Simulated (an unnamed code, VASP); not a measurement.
**Cross-check of H2C15 (armchair C ribbon N=15 H edges) between VASP and the unnamed code**

Wanted: the spread between two codes on one cell, functional and k mesh. The cell is taken from a series of runs on this material, whose earlier steps may have relaxed, scaled, displaced or heated it; both programs get it as it stands. Other levels of theory on this material are compared in a session of their own.

Method: plane waves, with VASP 6.6.1 beside it; LDA and PBEsol, in the unnamed code.

## Step 1: Starting point

The cell holds 34 atoms: 30 C and 4 H. Cell: a = 26.070 Å, b = 7.000 Å, c = 4.286 Å, α = 90.0°, β = 90.0°, γ = 90.0°. Vacuum lies along a and b. The structure's axis is c.

## Step 2: unnamed code: single point, LDA

The unnamed code runs on its default PAW (the set named soft_2) files.

A single point takes one fixed geometry, so differences don't come from the geometry; what else differs is listed under the comparison.

The input, input.yaml:

```yaml
crystal:
  lattice:
    - [26.07, 0.0, 0.0]
    - [0.0, 7.0, 0.0]
    - [0.0, 0.0, 4.2861917399]
  atoms:
    - { symbol: C, position: [0.170134017, 0.5, 0.006750715] }
    - { symbol: C, position: [0.263513217, 0.5, 0.999913448] }
    - { symbol: C, position: [0.358209922, 0.5, 0.999590986] }
    - { symbol: C, position: [0.452782149, 0.5, 0.000250557] }
    - { symbol: C, position: [0.547217851, 0.5, 0.000250557] }
    - { symbol: C, position: [0.641790078, 0.5, 0.999590986] }
    - { symbol: C, position: [0.736486783, 0.5, 0.999913448] }
    - { symbol: C, position: [0.829865983, 0.5, 0.006750715] }
    - { symbol: C, position: [0.170134017, 0.5, 0.326582618] }
    - { symbol: C, position: [0.263513217, 0.5, 0.333419885] }
    - { symbol: C, position: [0.358209922, 0.5, 0.333742348] }
    - { symbol: C, position: [0.452782149, 0.5, 0.333082777] }
    - { symbol: C, position: [0.547217851, 0.5, 0.333082777] }
    - { symbol: C, position: [0.641790078, 0.5, 0.333742348] }
    - { symbol: C, position: [0.736486783, 0.5, 0.333419885] }
    - { symbol: C, position: [0.829865983, 0.5, 0.326582618] }
    - { symbol: H, position: [0.133401528, 0.5, 0.446742977] }
    - { symbol: H, position: [0.866598472, 0.5, 0.446742977] }
    - { symbol: C, position: [0.216323142, 0.5, 0.498749719] }
    - { symbol: C, position: [0.311019191, 0.5, 0.500603936] }
    - { symbol: C, position: [0.405409118, 0.5, 0.500139903] }
    - { symbol: C, position: [0.5, 0.5, 0.499722309] }
    - { symbol: C, position: [0.594590882, 0.5, 0.500139903] }
    - { symbol: C, position: [0.688980809, 0.5, 0.500603936] }
    - { symbol: C, position: [0.783676858, 0.5, 0.498749719] }
    - { symbol: C, position: [0.216323142, 0.5, 0.834583614] }
    - { symbol: C, position: [0.311019191, 0.5, 0.832729397] }
    - { symbol: C, position: [0.405409118, 0.5, 0.83319343] }
    - { symbol: C, position: [0.5, 0.5, 0.833611024] }
    - { symbol: C, position: [0.594590882, 0.5, 0.83319343] }
    - { symbol: C, position: [0.688980809, 0.5, 0.832729397] }
    - { symbol: C, position: [0.783676858, 0.5, 0.834583614] }
    - { symbol: H, position: [0.133401528, 0.5, 0.886590356] }
    - { symbol: H, position: [0.866598472, 0.5, 0.886590356] }
kpoints:
  mp_grid: { grid: [1, 1, 14] }
  band_path: { path: ["Γ", Z], npoints: 50 }
scf:
  occupations: { method: fermi_dirac, width: 0.05 }
hamiltonian:
  xc: lda
```

The run is started by

```bash
> dft run input.yaml --threads 4 --pin off --max-ram 16384MiB --backend cpu --events-out ev --progress --plain --runs-dir out
```

Numbers of over 12 decimals in the logs are rounded to 6 here.

The program printed:

```text
Engine: dft, aarch64-unknown-linux-gnu
Pseudopotentials: kind: paw
Pseudopotential: C, paw, valence charge 4, recommended cutoff 420 eV (normal), C.paw
Pseudopotential: H, paw, valence charge 1, recommended cutoff 420 eV (normal), H.paw
Functional definition: SPW92
  exchange = slater_x
  correlation = pw_c
Crystal: 34 atoms, lattice volume = 782.187 Å³
Basis set: ecut = 420 eV, 15323 PW (Γ)
Bands: 96, of which v1, the nominal top of the filled ones, is band 62 counted from 1 (61 counted from 0)
Symmetry: 8 space group operations
Space group: Pmmm (ITA 47), of the structure as read, at distance tolerance 9.2e-5 Å
k-points: 8 of 14
Non-local potential: C, projectors of the file, l = 0: 2, l = 1: 2, l = 2: 1
Non-local potential: H, projectors of the file, l = 0: 2, l = 1: 1
PAW form: soft (Blöchl's): semilocal exchange-correlation on the pseudo side does not see the compensation charge
PAW frozen core: C, regenerated for the run's functional, and the local potential with it (the file was generated under x = pbe(κ = 0.804, μ = 0.219515), c = pbe(β = 0.066725))
PAW one-centre angular grid: C, 110 points (default); XC on 64 Gauss nodes
PAW one-centre angular grid: H, 110 points (default); XC on 64 Gauss nodes
Initial density: superposition of atomic densities (neutral atoms: chi_scale 0, normalization atom), corrected by the library's trained network
Initial wavefunctions: pseudopotential atomic-orbital guess
Functional: x = slater, c = lda
SCF iter   1: F=—  HF=-7350.198631 eV  |F-HF|=—  |Δ(HF+E_count)|=         —  Δρ=4.63e-3  dr2=2.07e-1  ethr=1.77e-3  ⟨swp⟩=10.8  Hψ=4640  notcnv=0  defer=141
preconditioner: auto → Resta (q_TF=auto, 2.007 Å⁻¹)  ε∞=2.1  [insulator: Δε(μ)=0.497 eV  Ē_g=14.357 eV  σ=0.050 eV  W_gap=0.99  n_scr=118 (ndim 8)  ℏωp=14.8 eV  f_vac=0.580  D(μ)=0.04/eV (n_scr^D=0)  ε∞_Penn≈2.1  vacuum switching on, ρ_ref=1.5e-2 e/Å³]
SCF iter   2: F=—  HF=-7350.174097 eV  |F-HF|=—  |Δ(HF+E_count)|=   2.45e-2  Δρ=2.65e-3  dr2=1.10e-1  ethr=1.67e-4  ⟨swp⟩=2.1  Hψ=1210  notcnv=0  defer=219
SCF iter   3: F=—  HF=-7350.164972 eV  |F-HF|=—  |Δ(HF+E_count)|=   9.12e-3  Δρ=1.52e-3  dr2=3.80e-2  ethr=8.86e-5  ⟨swp⟩=2.0  Hψ=843  notcnv=0  defer=219
SCF iter   4: F=—  HF=-7350.162092 eV  |F-HF|=—  |Δ(HF+E_count)|=   2.88e-3  Δρ=7.86e-4  dr2=5.30e-3  ethr=3.07e-5  ⟨swp⟩=1.1  Hψ=892  notcnv=0  defer=222
SCF iter   5: F=—  HF=-7350.162802 eV  |F-HF|=—  |Δ(HF+E_count)|=   7.10e-4  Δρ=2.72e-4  dr2=4.45e-4  ethr=4.27e-6  ⟨swp⟩=2.0  Hψ=828  notcnv=0  defer=222
SCF iter   6: F=—  HF=-7350.163310 eV  |F-HF|=—  |Δ(HF+E_count)|=   5.08e-4  Δρ=6.41e-5  dr2=2.94e-5  ethr=3.59e-7  ⟨swp⟩=2.0  Hψ=904  notcnv=0  defer=222
SCF iter   7: F=—  HF=-7350.163243 eV  |F-HF|=—  |Δ(HF+E_count)|=   6.65e-5  Δρ=1.77e-5  dr2=3.09e-6  ethr=2.37e-8  ⟨swp⟩=2.2  Hψ=985  notcnv=0  defer=223
SCF iter   8: F=—  HF=-7350.163245 eV  |F-HF|=—  |Δ(HF+E_count)|=   1.39e-6  Δρ=4.67e-6  dr2=1.77e-7  ethr=2.49e-9  ⟨swp⟩=2.2  Hψ=976  notcnv=0  defer=223
SCF iter   9: F=-7350.163245 eV  HF=-7350.163245 eV  |F-HF|=1.81e-8  |Δ(HF+E_count)|=   1.61e-7  Δρ=1.94e-6  dr2=4.85e-8  ethr=8.06e-11  ⟨swp⟩=28.6  Hψ=5686  notcnv=0
SCF 1 converged in 9 iterations: F = -7350.163245 eV  dr2 = 4.85e-8
  greatest PAW one-centre occupation: 0.671 electrons in one spin orbital (limit 2), on the C atom at site 15 (counted from 0), in its partial waves of l = 0
NSCF: frozen V_eff on 51 k-points
SCF converged after 9 iterations
Free energy (F): -7350.163245 eV
Harris-Foulkes:  -7350.163245 eV  (|F-HF|=1.81e-8)
Internal energy: -7350.162605 eV  (E = F + TS)
E sigma→0 (E₀):  -7350.162925 eV
Entropy (-TS):   -0.000640 eV (-0.019 meV/atom)
Fermi energy:    -0.410362 eV
--- Per-component energies (eV) ---
  E_band       = -1155.503213
  E_kinetic    = 2773.636417
  E_local      = -28033.137401  (includes V_loc(G=0)·N_el)
  E_nonlocal   = 858.053349
  E_hartree    = 12644.577565
  E_xc         = -1455.119864
  E_vxc        = -1810.952987  (∫ρ·V_xc dr)
  E_paw        = -2758.391349  (= ΣΔE_a)
  E_vpaw       = -232.242563  (= ΣTr[D̂ρ^β])
  E_aug_tail   = -0.005109  (compensation charges beyond the density's cutoff)
  E_ewald      = 8618.338813
  E_core_change = 1.884975  (= ΣΔE_core)
  E_smearing   = -0.000640  (= −TS)
  E_closure    = -0.000000  (closes the sum)
  Σ components = -7350.163245   (vs F -7350.163245, Δ=0.00e0)
--- Band table (eV; the first three rows and the last of 8) ---
  k-point 0: bands = [... 58 lower, -1.9866, -1.4007, -1.0959, -0.6539, -0.1668, 0.2863, 0.5089, 0.9304, ... 30 higher]
  k-point 1: bands = [... 58 lower, -2.1268, -1.6562, -1.2290, -1.0797, 0.2508, 0.3945, 0.7744, 1.1704, ... 30 higher]
  k-point 2: bands = [... 58 lower, -2.1970, -2.1731, -1.6774, -1.5505, 0.6473, 0.8273, 1.2435, 1.3454, ... 30 higher]
  k-point 7: bands = [... 58 lower, -3.6221, -3.1298, -2.9979, -2.7815, 1.2993, 1.6083, 1.7217, 2.4826, ... 30 higher]
```

Wall time 69 s (4 threads of Arm Neoverse V1, shared host); peak memory 2.8 GiB.

The column dr2 measures how far the density is from self-consistency, as an energy; F and HF (Harris–Foulkes) agree once it is small.

## Step 3: VASP: single point, LDA

The same cell, functional (in two slightly different forms), mesh and smearing now go to VASP, with its own data sets.

Lines of VASP's logs that name or quote its potential files are left out.

The input, INCAR:

```
SYSTEM = H2C15
PREC = Accurate
ENCUT = 520
EDIFF = 1E-06
NELM = 120
ISMEAR = -1
SIGMA = 0.05
LREAL = Auto
ALGO = Normal
GGA = PW92
NBANDS = 88
LORBIT = 11
LWAVE = .FALSE.
LCHARG = .FALSE.
ISIF = 2
LASPH = .TRUE.
GGA_COMPAT = .FALSE.
EFERMI = MIDGAP
KPAR = 4
```

The input, POSCAR:

```
H2C15
1.0
   26.0700000000      0.0000000000      0.0000000000
    0.0000000000      7.0000000000      0.0000000000
    0.0000000000      0.0000000000      4.2861917399
C H
30 4
Direct
    0.1701340170      0.5000000000      0.0067507150
    0.2635132170      0.5000000000      0.9999134480
    0.3582099220      0.5000000000      0.9995909855
    0.4527821490      0.5000000000      0.0002505565
    0.5472178510      0.5000000000      0.0002505565
    0.6417900780      0.5000000000      0.9995909855
    0.7364867830      0.5000000000      0.9999134480
    0.8298659830      0.5000000000      0.0067507150
    0.1701340170      0.5000000000      0.3265826180
    0.2635132170      0.5000000000      0.3334198850
    0.3582099220      0.5000000000      0.3337423475
    0.4527821490      0.5000000000      0.3330827765
    0.5472178510      0.5000000000      0.3330827765
    0.6417900780      0.5000000000      0.3337423475
    0.7364867830      0.5000000000      0.3334198850
    0.8298659830      0.5000000000      0.3265826180
    0.2163231420      0.5000000000      0.4987497190
    0.3110191910      0.5000000000      0.5006039360
    0.4054091180      0.5000000000      0.5001399030
    0.5000000000      0.5000000000      0.4997223090
    0.5945908820      0.5000000000      0.5001399030
    0.6889808090      0.5000000000      0.5006039360
    0.7836768580      0.5000000000      0.4987497190
    0.2163231420      0.5000000000      0.8345836140
    0.3110191910      0.5000000000      0.8327293970
    0.4054091180      0.5000000000      0.8331934300
    0.5000000000      0.5000000000      0.8336110240
    0.5945908820      0.5000000000      0.8331934300
    0.6889808090      0.5000000000      0.8327293970
    0.7836768580      0.5000000000      0.8345836140
    0.1334015280      0.5000000000      0.4467429770
    0.8665984720      0.5000000000      0.4467429770
    0.1334015280      0.5000000000      0.8865903560
    0.8665984720      0.5000000000      0.8865903560
```

The input, KPOINTS:

```
Automatic mesh
0
Gamma
1 1 14
0 0 0
```

Potentials, in the order of the species: C and H (LDA family, release 64).

The run is started by

```bash
> mpirun -np 4 vasp_std
```

The program printed:

```text
[banner, memory and clock lines left out]
running    4 mpi-ranks, on    1 nodes
[...]
|                                                                             |
|               ----> ADVICE to this user running VASP <----                  |
|                                                                             |
|     You enforced a specific xc type in the INCAR file but a different       |
|     [... a line on the potential file left out ...]
|     I HOPE YOU KNOW WHAT YOU ARE DOING!                                     |
|                                                                             |

 LDA part: xc-table for (Slater(with rela. corr.)+PW92), standard interpolation
 POSCAR, INCAR and KPOINTS ok, starting setup
[...]
entering main loop
       N       E                     dE             d eps       ncg     rms          rms(c)
DAV:   1     0.888695784069E+03    0.88870E+03   -0.51585E+04  1432   0.114E+03
DAV:   2    -0.198991439602E+03   -0.10877E+04   -0.10430E+04  2048   0.273E+02
DAV:   3    -0.336331746399E+03   -0.13734E+03   -0.13658E+03  1704   0.996E+01
DAV:   4    -0.340526379200E+03   -0.41946E+01   -0.41838E+01  1808   0.214E+01
[...]
DAV:  21    -0.315947964678E+03   -0.30244E-05   -0.32808E-07  1120   0.172E-03    0.546E-04
DAV:  22    -0.315947966540E+03   -0.18616E-05   -0.14486E-07  1080   0.103E-03    0.143E-04
DAV:  23    -0.315947967167E+03   -0.62682E-06   -0.53802E-08  1016   0.549E-04
   1 F= -.31594797E+03 E0= -.31594765E+03  d E =-.641364E-03
```

From OUTCAR (step 3):

```text
  Total      -15.6273920      0.3020851    -17.4989756      0.0000000      0.0000000      0.0000000
  in kB      -32.0100552      0.6187699    -35.8436758      0.0000000      0.0000000      0.0000000
  external PRESSURE =     -22.4116537 kB  Pullay stress =       0.0000000 kB

 POSITION                                       TOTAL-FORCE (eV/Angst)
 -----------------------------------------------------------------------------------
      4.43539      3.50000      0.02893         0.548689     -0.000000      0.242187
      6.86979      3.50000      4.28582        -0.009567      0.000000     -0.002285
      9.33853      3.50000      4.28444        -0.000697     -0.000000     -0.007665
     11.80403      3.50000      0.00107         0.001046     -0.000000      0.001793
     14.26597      3.50000      0.00107        -0.001046     -0.000000      0.001793
     16.73147      3.50000      4.28444         0.000697     -0.000000     -0.007665
     19.20021      3.50000      4.28582         0.009567      0.000000     -0.002285
     21.63461      3.50000      0.02893        -0.548689     -0.000000      0.242187
      4.43539      3.50000      1.39980         0.548689      0.000000     -0.242187
      6.86979      3.50000      1.42910        -0.009567     -0.000000      0.002285
      9.33853      3.50000      1.43048        -0.000697     -0.000000      0.007665
     11.80403      3.50000      1.42766         0.001046     -0.000000     -0.001793
     14.26597      3.50000      1.42766        -0.001046     -0.000000     -0.001793
     16.73147      3.50000      1.43048         0.000697     -0.000000      0.007665
[...]
-----------------------------------------------------------------------------------
    total drift:                                0.000000      0.000000      0.000178

  FREE ENERGIE OF THE ION-ELECTRON SYSTEM (eV)
  ---------------------------------------------------
  free  energy   TOTEN  =      -315.9479671667 eV

  energy  without entropy=     -315.9473258027  energy(sigma->0) =     -315.94764648

[... 3 further parts left out ...]
[key lines of the parts left out:]
E-fermi :  -1.1445
```

## Step 4: Comparison

Known differences besides the potentials themselves: the cutoff is 420 eV in the unnamed code and 520 eV in VASP (PREC = Accurate, projectors in real space); VASP's log shows a relativistic correction to its local exchange, the unnamed code's none. Total energies have different zeros and are not compared.

Both answers:

```csv
quantity,unnamed code,VASP,difference
gap on the k mesh (eV),0.487,0.487,0.000
```

A gap on the mesh is an upper bound, since the band edges may lie between its points.

## Step 5: VASP: single point, PBEsol

With cell and atoms fixed, the geometry can't cause a difference; cores, projectors, grids and the points listed under the comparison can.

Changes to INCAR since step 3:

```diff
@@ -9,3 +9,3 @@
 ALGO = Normal
-GGA = PW92
+GGA = PS
 NBANDS = 88
```

POSCAR is that of step 3.

KPOINTS is that of step 3.

The projector-augmented-wave data sets are C and H (PBE family, release 64).

The run is started by

```bash
> mpirun -np 4 vasp_std
```

The program printed:

```text
[banner, memory and clock lines left out]
running    4 mpi-ranks, on    1 nodes
[...]
[... a notice as in an earlier step ...]

 LDA part: xc-table for (Slater+PW92), standard interpolation
 POSCAR, INCAR and KPOINTS ok, starting setup
[...]
entering main loop
       N       E                     dE             d eps       ncg     rms          rms(c)
DAV:   1     0.906816071856E+03    0.90682E+03   -0.51517E+04  1432   0.114E+03
DAV:   2    -0.180812657725E+03   -0.10876E+04   -0.10419E+04  2064   0.272E+02
DAV:   3    -0.319182663886E+03   -0.13837E+03   -0.13759E+03  1704   0.999E+01
DAV:   4    -0.323221066738E+03   -0.40384E+01   -0.40277E+01  1816   0.206E+01
[...]
DAV:  21    -0.301880419457E+03   -0.28180E-05   -0.25698E-07  1080   0.153E-03    0.508E-04
DAV:  22    -0.301880421143E+03   -0.16869E-05   -0.11206E-07  1072   0.929E-04    0.114E-04
DAV:  23    -0.301880421713E+03   -0.56907E-06   -0.41712E-08  1008   0.490E-04
   1 F= -.30188042E+03 E0= -.30188011E+03  d E =-.617893E-03
```

From OUTCAR (step 5):

```text
  Total       -3.9234122      0.3396405     -4.7627213      0.0000000      0.0000000      0.0000000
  in kB       -8.0364427      0.6956957     -9.7556247      0.0000000      0.0000000      0.0000000
  external PRESSURE =      -5.6987905 kB  Pullay stress =       0.0000000 kB

 POSITION                                       TOTAL-FORCE (eV/Angst)
 -----------------------------------------------------------------------------------
      4.43539      3.50000      0.02893         0.232724      0.000000      0.058353
      6.86979      3.50000      4.28582        -0.002613      0.000000      0.002922
      9.33853      3.50000      4.28444        -0.001538      0.000000      0.001549
     11.80403      3.50000      0.00107        -0.002328     -0.000000      0.003724
     14.26597      3.50000      0.00107         0.002328     -0.000000      0.003724
     16.73147      3.50000      4.28444         0.001538      0.000000      0.001549
     19.20021      3.50000      4.28582         0.002613      0.000000      0.002922
     21.63461      3.50000      0.02893        -0.232724      0.000000      0.058353
      4.43539      3.50000      1.39980         0.232724      0.000000     -0.058353
      6.86979      3.50000      1.42910        -0.002613     -0.000000     -0.002922
      9.33853      3.50000      1.43048        -0.001538     -0.000000     -0.001549
     11.80403      3.50000      1.42766        -0.002328     -0.000000     -0.003724
     14.26597      3.50000      1.42766         0.002328     -0.000000     -0.003724
     16.73147      3.50000      1.43048         0.001538      0.000000     -0.001549
[...]
-----------------------------------------------------------------------------------
    total drift:                                0.000000      0.000000      0.000159

  FREE ENERGIE OF THE ION-ELECTRON SYSTEM (eV)
  ---------------------------------------------------
  free  energy   TOTEN  =      -301.8804217125 eV

  energy  without entropy=     -301.8798038191  energy(sigma->0) =     -301.88011277

[... 2 parts as in an earlier step ...]

[... 1 further part left out ...]
[key lines of the parts left out:]
E-fermi :  -0.9952
```

## Step 6: unnamed code: single point, PBEsol

The same cell, functional, mesh and smearing now go to the unnamed code, which takes its cutoff from its data sets.

The cell is taken from a series of runs on this material, whose earlier steps may have relaxed, scaled, displaced or heated it; both programs get it as it stands.

Changes to input.yaml since step 2:

```diff
@@ -46,2 +46,2 @@
 hamiltonian:
-  xc: lda
+  xc: pbesol
```

The run is started by

```bash
> dft run input.yaml --threads 4 --pin off --max-ram 16384MiB --backend cpu --events-out ev --progress --plain --runs-dir out
```

The program printed:

```text
[...]
Crystal: 34 atoms, lattice volume = 782.187 Å³
Basis set: ecut = 420 eV, 15323 PW (Γ)
Bands: 96, of which v1, the nominal top of the filled ones, is band 62 counted from 1 (61 counted from 0)
[... 1 set-up line as in the run before ...]
[...]
k-points: 8 of 14
[...]
--- Band table (eV; the first three rows and the last of 8) ---
  k-point 0: bands = [... 58 lower, -1.7887, -1.2005, -0.8918, -0.4505, 0.0409, 0.4946, 0.7213, 1.1486, ... 30 higher]
  k-point 1: bands = [... 58 lower, -1.9253, -1.4561, -1.0262, -0.8773, 0.4602, 0.6048, 0.9875, 1.3888, ... 30 higher]
  k-point 2: bands = [... 58 lower, -1.9973, -1.9727, -1.4766, -1.3498, 0.8618, 1.0405, 1.4618, 1.5609, ... 30 higher]
  k-point 7: bands = [... 58 lower, -3.4243, -2.9337, -2.8008, -2.5857, 1.5316, 1.8364, 1.9589, 2.7125, ... 30 higher]
[key lines of the parts left out:]
SCF converged after 9 iterations
Free energy (F): -7462.628357 eV
Fermi energy:    -0.204818 eV
```

Elapsed: 70 s, on 4 threads of Arm Neoverse V1, shared host; peak memory 2.8 GiB.

## Step 7: Comparison

What differs besides the data sets and the points named for the pairs above, as far as they apply: the unnamed code makes its cores anew for this functional, VASP keeps those of its PBE data sets. Total energies have different zeros and are not compared.

The two programs side by side:

```
              quantity  unnamed  VASP  difference
gap on the k mesh (eV)   0.491  0.491       0.000
```

A gap on the mesh is an upper bound, since the band edges may lie between its points.

## Step 8: Outcome

| Property | Result |
| --- | --- |
| difference in gap on the k mesh (single point, LDA) | 3.5e-4 eV |
| difference in gap on the k mesh (single point, PBEsol) | 5.0e-5 eV |

**Reading.** The difference in gap on the k mesh is 3.5e-4 eV (single point, LDA), within the 0.08 eV picked in this series as the mark of a large difference. 5 further pairs of this series are not shown here. How closely two codes agree says nothing of how well the functional describes the real material.

[Lines on the potential files, build, host, timing and source positions are cut from VASP's logs without a mark.]

[Logs are printed without paths, hosts, clocks, repeated set-up lines and the standing remarks that a program may print on its own settings, such as how far it seeks lower states.]

[Hosts, paths, dates, database ids (printed as entryN), source tags and the programs' standing remarks are cut or masked in the printed files.]

[VASP runs that did not converge can be left out without a line of their own.]
